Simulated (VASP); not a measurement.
Output of a VASP run:

OSZICAR:
```
...
DAV:   3    -0.106083011467E+02   -0.11232E+02   -0.11213E+02  2856   0.719E+01
DAV:   4    -0.108586214419E+02   -0.25032E+00   -0.25027E+00  2032   0.101E+01
DAV:   5    -0.108708657703E+02   -0.12244E-01   -0.12244E-01  2496   0.140E+00    0.518E+00
DAV:   6    -0.948104426427E+01    0.13898E+01   -0.42572E+00  1832   0.868E+00    0.458E+00
DAV:   7    -0.940026399639E+01    0.80780E-01   -0.10968E+00  1864   0.384E+00    0.359E+00
DAV:   8    -0.941725549301E+01   -0.16991E-01   -0.22698E-01  1664   0.207E+00    0.545E-01
DAV:   9    -0.941164251776E+01    0.56130E-02   -0.67686E-02  1944   0.895E-01    0.510E-01
DAV:  10    -0.941695872127E+01   -0.53162E-02   -0.76606E-03  1520   0.407E-01    0.109E-01
DAV:  11    -0.941728043960E+01   -0.32172E-03   -0.24137E-03  1944   0.177E-01    0.399E-02
DAV:  12    -0.941754991293E+01   -0.26947E-03   -0.10467E-03  1536   0.120E-01    0.605E-02
DAV:  13    -0.941753633247E+01    0.13580E-04   -0.12404E-04  2248   0.361E-02    0.171E-02
DAV:  14    -0.941753604280E+01    0.28967E-06   -0.87734E-06  1736   0.106E-02    0.264E-03
DAV:  15    -0.941753620652E+01   -0.16373E-06   -0.29748E-07  1504   0.348E-03    0.245E-03
DAV:  16    -0.941753640346E+01   -0.19693E-06   -0.21273E-07  1304   0.218E-03    0.748E-04
DAV:  17    -0.941753642264E+01   -0.19184E-07   -0.25247E-08  1632   0.752E-04
   1 F= -.94175364E+01 E0= -.94175364E+01  d E =-.941754E+01
       N       E                     dE             d eps       ncg     rms          rms(c)
DAV:   1    -0.941762111195E+01   -0.84708E-04   -0.14971E-02  1504   0.830E-01    0.206E-02
DAV:   2    -0.941765506180E+01   -0.33950E-04   -0.37318E-04  1736   0.165E-01    0.990E-03
DAV:   3    -0.941765609010E+01   -0.10283E-05   -0.16914E-05  2480   0.206E-02    0.691E-03
DAV:   4    -0.941765592041E+01    0.16969E-06   -0.37239E-07  2000   0.575E-03    0.397E-03
DAV:   5    -0.941765590544E+01    0.14968E-07   -0.43819E-07  1920   0.606E-03
   2 F= -.94176559E+01 E0= -.94176559E+01  d E =-.119483E-03
       N       E                     dE             d eps       ncg     rms          rms(c)
DAV:   1    -0.941762042607E+01    0.35494E-04   -0.13490E-01  1472   0.249E+00    0.619E-02
DAV:   2    -0.941792613243E+01   -0.30571E-03   -0.33575E-03  1712   0.496E-01    0.297E-02
DAV:   3    -0.941793525079E+01   -0.91184E-05   -0.15184E-04  2504   0.618E-02    0.207E-02
DAV:   4    -0.941793375024E+01    0.15006E-05   -0.33818E-06  2000   0.173E-02    0.119E-02
DAV:   5    -0.941793360992E+01    0.14032E-06   -0.39513E-06  2032   0.182E-02    0.238E-03
DAV:   6    -0.941793359415E+01    0.15766E-07   -0.85726E-07  1992   0.815E-03
   3 F= -.94179336E+01 E0= -.94179336E+01  d E =-.397172E-03
       N       E                     dE             d eps       ncg     rms          rms(c)
DAV:   1    -0.941687534272E+01    0.10583E-02   -0.53889E-01  1472   0.498E+00    0.124E-01
DAV:   2    -0.941809595918E+01   -0.12206E-02   -0.13413E-02  1712   0.992E-01    0.592E-02
DAV:   3    -0.941813250154E+01   -0.36542E-04   -0.60676E-04  2480   0.123E-01    0.412E-02
DAV:   4    -0.941812664134E+01    0.58602E-05   -0.13407E-05  1968   0.345E-02    0.237E-02
DAV:   5    -0.941812611471E+01    0.52663E-06   -0.15618E-05  2008   0.361E-02    0.474E-03
DAV:   6    -0.941812606740E+01    0.47311E-07   -0.33987E-06  2088   0.162E-02    0.994E-04
DAV:   7    -0.941812608522E+01   -0.17817E-07   -0.10967E-07  1744   0.295E-03
   4 F= -.94181261E+01 E0= -.94181261E+01  d E =-.589663E-03
```

File OUTCAR:
```
------------------------ aborting loop because EDIFF is reached ----------------------------------------
  FORCE on cell =-STRESS in cart. coord.  units (eV):
  Direction    XX          YY          ZZ          XY          YZ          ZX
  --------------------------------------------------------------------------------------
  Total        0.0386888      0.0375113      0.0375113      0.0000000     -0.1625341      0.0000000
  in kB        0.5974913      0.5793067      0.5793067      0.0000000     -2.5100987      0.0000000
  external PRESSURE =       0.5853683 kB  Pullay stress =       0.0000000 kB
  volume of cell :      103.74
      direct lattice vectors                 reciprocal lattice vectors
     0.000000000  3.785675770  3.785675770    -0.134057968  0.132076815  0.132076815
     3.729729823  0.055945947  3.729729823     0.134057968 -0.136099460  0.136099460
     3.729729823  3.729729823  0.055945947     0.134057968  0.136099460 -0.136099460
  FREE ENERGIE OF THE ION-ELECTRON SYSTEM (eV)
  ---------------------------------------------------
  free  energy   TOTEN  =        -9.4181260852 eV

  energy  without entropy=       -9.4181260852  energy(sigma->0) =       -9.41812609

 reached required accuracy - stopping structural energy minimisation
```
(Selected blocks of OUTCAR.)

### POSCAR
```
K2S
1
    0.0000000000     3.7856757701     3.7856757701
    3.7297298228     0.0559459473     3.7297298228
    3.7297298228     3.7297298228     0.0559459473
K S
2 1
Direct
  0.2500000000   0.2500000000   0.2500000000
  0.7500000000   0.7500000000   0.7500000000
  0.0000000000   0.0000000000   1.0000000000
```

Problem. Reconstruct the remaining input files.

Solution. This is not unique; one that fits is the input of the run itself, PBE GGA, plane waves, VASP's PBE PAW potentials (set 64).

INCAR:
```
! general
SYSTEM = K2S
PREC   = Accurate
ENCUT  = 480
LREAL  = .FALSE.
LASPH  = .TRUE.

! electronic loop
EDIFF  = 1E-7
NELM   = 100
ALGO   = Normal

! smearing
ISMEAR = 0
SIGMA  = 0.05

! functional
GGA    = PE

! ions
IBRION = 2
NSW    = 30
ISIF   = 2
EDIFFG = -0.01

! output
LWAVE  = .FALSE.
LCHARG = .FALSE.
```

### KPOINTS
```
Automatic mesh
0
Gamma
6 6 6
0 0 0
```

POTCAR, in this order: K_sv S (PBE.64 set). Program: vasp_std.

The compound is K2S in the antifluorite structure. This cell was strained or had an atom moved on purpose. Symmetry was kept, so distortions that lower it aren't found.
